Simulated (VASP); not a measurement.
A 71-atom supercell of ZnO (wurtzite) holds O vacancy in charge state +1. It is relaxed twice, with the total moment held at 1 and at 3 μB. All values below come from PBE GGA, VASP's PBE PAW potentials (set 64) (plane waves; VASP 6.6.1). Run with PREC = Normal, LREAL = Auto, ISYM = 0, NELECT = 641.0, EDIFF = 1E-5, 400 eV cut-off, 1×1×1 Γ-centred mesh, Gaussian smearing of 0.050 eV, potentials Zn O.

The cell is charged, with a uniform compensating background. The supercell is sampled at Γ alone, which is coarse: total energies, pressure and levels can be off, energies of defects by several tenths of an eV.

Task: Which spin state lies lower, and by how much?

Result: The state with 1 μB lies lower, by 1.82 eV. Its unpaired electron is largely spread over the cell, not bound at the vacancy. The state with 3 μB also lifts an electron out of the valence band, so the difference is an excitation energy that depends on the band gap, which PBE makes much too small in ZnO.

The cell is a supercell with a defect, built from ZnO (wurtzite).
